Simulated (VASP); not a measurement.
# LaN (F-43m) in VASP: a series of runs

LaN is run at these levels: LDA, PBE, RPBE; tasks: single point.

Program: VASP 6.6.1. These are calculated values, not measurements. Logs are shortened: lines on timing, memory, paths and dates and some standing lists are left out, and cuts for length are marked.

### Step 1. The cell of the first run

The structure is cubic, space group F-43m (No. 216). Conventional cell: a = 5.613 Å, b = 5.613 Å, c = 5.613 Å, α = 90.00°, β = 90.00°, γ = 90.00°. Within 3.2 Å of La (site symmetry -43m) lie 4 N at 2.43 Å. N (site symmetry -43m) has 4 La at 2.43 Å within 3.2 Å.

### Step 2. Single point, LDA

The input, INCAR:

```
ALGO     = Normal         # electronic algorithm
EDIFF    = 1E-6           # SCF threshold, eV
ENCUT    = 600            # plane-wave cutoff, eV
GGA_COMPAT= F            
ISIF     = 2              # what is computed and relaxed
ISMEAR   = 0              # smearing method
LASPH    = T              # aspherical terms in the spheres
LCHARG   = T              # write CHGCAR
LELF     = T              # ELF
LMAXMIX  = 6              # l up to which the mixer works
LREAL    = F              # projectors in reciprocal space
LVHAR    = T            
LWAVE    = F              # write WAVECAR
NBANDS   = 15             # bands
NELM     = 200            # most SCF steps
PREC     = Accurate       # precision mode
SIGMA    = 0.05           # smearing width, eV
```

The input, KPOINTS:

```
k-points
0
Gamma
  10 10 10
```

The input, POSCAR:

```
LaN
1.0
    0.0000000000      2.8064599002      2.8064599002
    2.8064599002      0.0000000000      2.8064599002
    2.8064599002      2.8064599002      0.0000000000
La N
1 1
Direct
    0.0000000000      0.0000000000      0.0000000000
    0.2500000000      0.2500000000      0.2500000000
```

Potentials or basis: VASP PAW LDA potentials, release 64 (La, N).

Command:

```sh
$ cat potpaw_LDA.64/La/POTCAR potpaw_LDA.64/N/POTCAR > POTCAR
$ mpirun -np 1 vasp_std > vasp.out
```

OUTCAR:

```text
EDIFF = 1E-6
   ENCUT = 600
   ISIF = 2
   ISMEAR = 0
   LASPH = T
   LREAL = F
   NELM = 200
   PREC = Accurate

 ion  position               nearest neighbor table
   1  0.000  0.000  0.000-   2 2.43   2 2.43   2 2.43   2 2.43
   2  0.250  0.250  0.250-   1 2.43   1 2.43   1 2.43   1 2.43

  LATTYP: Found a face centered cubic cell.
 ALAT       =     5.6129198004

  Lattice vectors:

 A1 = (   0.0000000000,   2.8064599002,   2.8064599002)
 A2 = (   2.8064599002,   0.0000000000,   2.8064599002)
 A3 = (   2.8064599002,   2.8064599002,   0.0000000000)

Analysis of symmetry for initial positions (statically):
=====================================================================
 Subroutine PRICEL returns:
 Original cell was already a primitive cell.

 Routine SETGRP: Setting up the symmetry group for a
 face centered cubic supercell.

 Subroutine GETGRP returns: Found 24 space group operations
 (whereof 24 operations were pure point group operations)
 out of a pool of 48 trial point group operations.

The static configuration has the point symmetry T_d .

Analysis of symmetry for dynamics (positions and initial velocities):
=====================================================================
 Subroutine PRICEL returns:
 Original cell was already a primitive cell.

 Routine SETGRP: Setting up the symmetry group for a
 face centered cubic supercell.

 Subroutine GETGRP returns: Found 24 space group operations
 (whereof 24 operations were pure point group operations)
 out of a pool of 48 trial point group operations.

The dynamic configuration has the point symmetry T_d .

 Subroutine INISYM returns: Found 24 space group operations
 (whereof 24 operations are pure point group operations),
 and found     1 'primitive' translations

----------------------------------------------------------------------------------------

                                     Primitive cell

  volume of cell :      44.2086

  direct lattice vectors                    reciprocal lattice vectors
     0.000000000  2.806459900  2.806459900    -0.178160393  0.178160393  0.178160393
     2.806459900  0.000000000  2.806459900     0.178160393 -0.178160393  0.178160393
     2.806459900  2.806459900  0.000000000     0.178160393  0.178160393 -0.178160393

  length of vectors
     3.968933653  3.968933653  3.968933653     0.308582853  0.308582853  0.308582853

  position of ions in fractional coordinates (direct lattice)
     0.000000000  0.000000000  0.000000000
     0.250000000  0.250000000  0.250000000

  ion indices of the primitive-cell ions
   primitive index   ion index
                 1           1
                 2           2

----------------------------------------------------------------------------------------

 KPOINTS: k-points

Automatic generation of k-mesh.
 Grid dimensions read from file:
 generate k-points for:   10   10   10

 Generating k-lattice:

  Cartesian coordinates                     Fractional coordinates (reciprocal lattice)
    -0.017816039  0.017816039  0.017816039     0.100000000  0.000000000  0.000000000
     0.017816039 -0.017816039  0.017816039     0.000000000  0.100000000  0.000000000
     0.017816039  0.017816039 -0.017816039     0.000000000  0.000000000  0.100000000

  Length of vectors
     0.030858285  0.030858285  0.030858285

  Shift w.r.t. Gamma in fractional coordinates (k-lattice)
     0.000000000  0.000000000  0.000000000

 Subroutine IBZKPT returns following result:
 ===========================================

 Found     47 irreducible k-points:

 Following reciprocal coordinates:
            Coordinates               Weight
  0.000000  0.000000  0.000000      1.000000
  0.100000  0.000000  0.000000      8.000000
  0.200000  0.000000  0.000000      8.000000
  0.300000  0.000000  0.000000      8.000000
  0.400000  0.000000  0.000000      8.000000
  0.500000  0.000000  0.000000      4.000000
[... 16 lines left out ...]
  0.300000  0.300000  0.000000      6.000000
  0.400000  0.300000  0.000000     24.000000
 [... further k-points ...]
   k-points           NKPTS =     47   k-points in BZ     NKDIM =     47   number of bands    NBANDS=     15
   number of dos      NEDOS =    301   number of ions     NIONS =      2
   total plane-waves  NPLWV =  32768
   dimension x,y,z NGX =    32 NGY =   32 NGZ =   32
   dimension x,y,z NGXF=    64 NGYF=   64 NGZF=   64
   ions per type =               1   1
   NGX,Y,Z   is equivalent  to a cutoff of  13.40, 13.40, 13.40 a.u.
   NGXF,Y,Z  is equivalent  to a cutoff of  26.81, 26.81, 26.81 a.u.
 SYSTEM =  unknown system
   PREC   = accura    normal or accurate (medium, high low for compatibility)
   ISTART =      0    job   : 0-new  1-cont  2-samecut
   ICHARG =      2    charge: 1-file 2-atom 10-const
   ISPIN  =      1    spin polarized calculation?
   LNONCOLLINEAR =      F non collinear calculations
   LSORBIT =      F    spin-orbit coupling
   LASPH  =      T    aspherical Exc in radial PAW
   ENCUT  =  600.0 eV  44.10 Ry    6.64 a.u.   7.93  7.93  7.93*2*pi/ulx,y,z
   NELM   =    200;   NELMIN=  2; NELMDL= -5     # of ELM steps
   EDIFF  = 0.1E-05   stopping-criterion for ELM
   LREAL  =      F    real-space projection
   EDIFFG = 0.1E-04   stopping-criterion for IOM
   NSW    =      0    number of steps for IOM
   IBRION =     -1    ionic relax: 0-MD 1-quasi-New 2-CG
   NFREE  =      0    steps in history (QN), initial steepest desc. (CG)
   ISIF   =      2    stress and relaxation
   ISYM   =      2    0-nonsym 1-usesym 2-fastsym
   POTIM  = 0.5000    time-step for ionic-motion
   TEBEG  =    0.0;   TEEND  =   0.0 temperature during run
   PSTRESS=    0.0 pullay stress
   NELECT =      16.0000    total number of electrons
   NUPDOWN=      -1.0000    fix difference up-down
   EMIN   =  10.00;   EMAX   =-10.00  energy-range for DOS
   EFERMI =   0.00;   METHOD = LEGACY
   ISMEAR =     0;   SIGMA  =   0.05  broadening in eV -4-tet -1-fermi 0-gaus
   EFERMI_NEDOS =   21; number of points for ismear=-14 and -15
   IALGO  =     38    algorithm
   IMIX   =      4    mixing-type and parameters
     AMIX     =   0.40;   BMIX     =  1.00
     AMIX_MAG =   1.60;   BMIX_MAG =  1.00
  volume/ion in A,a.u.               =      22.10       149.17
  Fermi-wavevector in a.u.,A,eV,Ry     =   1.166665  2.204676 18.518972  1.361106
  Thomas-Fermi vector in A             =   2.303175
   LORBIT       =      0    0 simple, 1 ext, 2 COOP (PROOUT), +10 PAW based schemes
   GGA     = CA    functional components
   LHFCALC =     F    Hartree Fock is set to
   AEXX    =    0.0000 exact exchange contribution
   IVDW    =     0    specifies the selected vdW correction
   LEPSILON=     F    determine dielectric tensor
   LRPA    =     F    only Hartree local field effects (RPA)
 non-spin polarized calculation
 Gauss-broadening in eV      SIGMA  =   0.05
  energy-cutoff  :      600.00
  volume of cell :       44.21
 maximum number of plane-waves:      1490
   NGX = 15   NGY = 15   NGZ = 15

 number of electron      16.0000000 magnetization

 Free energy of the ion-electron system (eV)
  ---------------------------------------------------
  ext. energy  EPLUGINS =         0.00000000
  ---------------------------------------------------
  free energy    TOTEN  =       -17.24689502 eV

  energy without entropy =      -17.24689502  energy(sigma->0) =      -17.24689502

 E-fermi :   5.9499     XC(G=0):  -9.9261

 val. band max:        5.7463639222   @ k =   0.5000   0.5000   0.0000
 cond. band min:       6.7621248022   @ k =   0.0000   0.0000   0.0000
 fundamental gap:      1.0157608799
 Fermi energy:         5.9498706975

 k-point     1 :       0.0000    0.0000    0.0000
  band No.  band energies     occupation
      1     -24.9900      2.00000
      2      -8.3764      2.00000
      3      -8.3764      2.00000
      4      -8.3764      2.00000
      5      -5.5911      2.00000
      6       3.8073      2.00000
      7       3.8073      2.00000
      8       3.8073      2.00000
      9       6.7621      0.00000
     10       9.4185      0.00000
     11       9.4185      0.00000
     12       9.4185      0.00000
     13       9.9763      0.00000
     14       9.9763      0.00000
     15       9.9763      0.00000

 k-point     2 :       0.1000    0.0000    0.0000
  band No.  band energies     occupation
      1     -24.9768      2.00000
      2      -8.6184      2.00000
      3      -8.3935      2.00000
      4      -8.3935      2.00000
      5      -5.3904      2.00000
      6       3.7670      2.00000
      7       3.8744      2.00000
      8       3.8744      2.00000
      9       7.0945      0.00000
     10       9.3891      0.00000
     11       9.3891      0.00000
     12       9.3912      0.00000
     13       9.9384      0.00000
     14       9.9384      0.00000
     15       9.9777      0.00000

 k-point     3 :       0.2000    0.0000    0.0000
  band No.  band energies     occupation
      1     -24.9421      2.00000
      2      -9.1313      2.00000
      3      -8.4376      2.00000
      4      -8.4376      2.00000
      5      -5.0041      2.00000
      6       3.8427      2.00000
      7       4.0405      2.00000
      8       4.0405      2.00000
      9       7.7475      0.00000
     10       9.3215      0.00000
     11       9.3215      0.00000
     12       9.3523      0.00000
     13       9.8735      0.00000
     14       9.8735      0.00000
     15       9.9814      0.00000
[... 343 lines left out ...]
 k-point    23 :       0.3000    0.3000    0.0000
  band No.  band energies     occupation
      1     -24.8682      2.00000
      2      -9.7310      2.00000
      3      -8.6758      2.00000
      4      -8.6758      2.00000
      5      -4.3918      2.00000
      6       3.2806      2.00000
      7       4.9606      2.00000
      8       4.9606      2.00000
      9       7.8045      0.00000
     10       8.8549      0.00000
     11       9.6076      0.00000
     12       9.6496      0.00000
     13       9.6496      0.00000
     14      10.0404      0.00000
     15      10.0404      0.00000

 k-point    24 :       0.4000    0.3000    0.0000
  band No.  band energies     occupation
      1     -24.8399      2.00000
      2      -9.9381      2.00000
      3      -8.7778      2.00000
      4      -8.7249      2.00000
      5      -4.2235      2.00000
      6       3.3676      2.00000
      7       5.1973      2.00000
      8       5.1973      2.00000
      9       7.8298      0.00000
     10       8.9671      0.00000
     11       9.5437      0.00000
     12       9.6603      0.00000
     13       9.7026      0.00000
     14       9.9926      0.00000
     15      10.0375      0.00000

 [... further k-points ...]
[... 5 lines left out ...]
  --------------------------------------------------------------------------------------
  -------------------------------------------------------------------------------------
  Total       -1.4111578     -1.4111578     -1.4111578     -0.0000000      0.0000000     -0.0000000
  in kB      -51.1422283    -51.1422283    -51.1422283     -0.0000000      0.0000000     -0.0000000
  external PRESSURE =     -51.1422283 kB  Pullay stress =       0.0000000 kB

 VOLUME and BASIS-vectors are now :
 -----------------------------------------------------------------------------
  energy-cutoff  :      600.00
  volume of cell :       44.21
      direct lattice vectors                 reciprocal lattice vectors
     0.000000000  2.806459900  2.806459900    -0.178160393  0.178160393  0.178160393
     2.806459900  0.000000000  2.806459900     0.178160393 -0.178160393  0.178160393
     2.806459900  2.806459900  0.000000000     0.178160393  0.178160393 -0.178160393

 POSITION                                       TOTAL-FORCE (eV/Angst)
 -----------------------------------------------------------------------------------
      0.00000      0.00000      0.00000         0.000000     -0.000000     -0.000000
      1.40323      1.40323      1.40323        -0.000000      0.000000      0.000000
 -----------------------------------------------------------------------------------
    total drift:                               -0.000000     -0.000000     -0.000000

  FREE ENERGIE OF THE ION-ELECTRON SYSTEM (eV)
  ---------------------------------------------------
  free  energy   TOTEN  =       -17.2468950236 eV

  energy  without entropy=      -17.2468950236  energy(sigma->0) =      -17.24689502
```

It took 31 s on 1 thread of Intel Xeon 8481C, shared host; peak memory 0.19 GiB.

What came out:

```
Free energy            : -17.2469 eV
Pressure               : -5.1 GPa
Band gap on the k mesh : 1.02 eV (least direct gap 2.12 eV)
```

Caveat: the cell stands under tension; spin-orbit coupling is left out, which moves the levels of the heavy elements. A k mesh can miss the band edges.

### Step 3. Single point, PBE (22.55 Å³/atom)

This run uses another cell than the first one, of 22.55 Å³/atom.

The input, INCAR:

```
SYSTEM = LaN
  PREC = Accurate
  ENCUT = 600
  EDIFF = 1E-6
  ISMEAR = 0
  SIGMA = 0.05
  LREAL = .False.
  LASPH = .True.
  NELM = 200
  ALGO = Normal
  ISIF = 2
  LWAVE = .False.
  LCHARG = .False.
  GGA = PE
  NBANDS = 15
  GGA_COMPAT = .False.
  LMAXMIX = 6
```

The input, KPOINTS:

```
Automatic mesh
0
Gamma
  10 10 10
  0 0 0
```

The input, POSCAR:

```
LaN
1.0
    0.0000000000      2.8250462690      2.8250462690
    2.8250462690      0.0000000000      2.8250462690
    2.8250462690      2.8250462690      0.0000000000
La N
1 1
Direct
    0.0000000000      0.0000000000      0.0000000000
    0.2500000000      0.2500000000      0.2500000000
```

Potentials or basis: VASP PAW PBE potentials, release 64 (La, N).

Command:

```sh
$ cat potpaw_PBE.64/La/POTCAR potpaw_PBE.64/N/POTCAR > POTCAR
$ mpirun -np 1 vasp_std > vasp.out
```

Wall time 20 s (1 thread of Intel Xeon 8481C, shared host); peak memory 0.21 GiB.

It converged, with:

```
Free energy            : -15.7559 eV
Pressure               : -1.8 GPa
Band gap on the k mesh : 1.18 eV (least direct gap 2.22 eV)
```

Levels at points of the mesh, in eV from the valence-band top:
| k point | band 6 | band 7 | band 8 | band 9 | band 10 | band 11 |
| --- | --- | --- | --- | --- | --- | --- |
| (0.00, 0.00, 0.00) | -1.85 | -1.85 | -1.85 | 1.18 | 3.77 | 3.77 |
| (0.50, 0.00, 0.00) | -1.30 | -1.30 | -0.63 | 2.57 | 3.65 | 3.70 |
| (0.50, 0.50, 0.00) | -2.42 | 0.00 | 0.00 | 2.22 | 3.31 | 3.89 |

Caveat: spin-orbit coupling is left out, which moves the levels of the heavy elements. A k mesh can miss the band edges.

(Continued in part 2 of 2.)
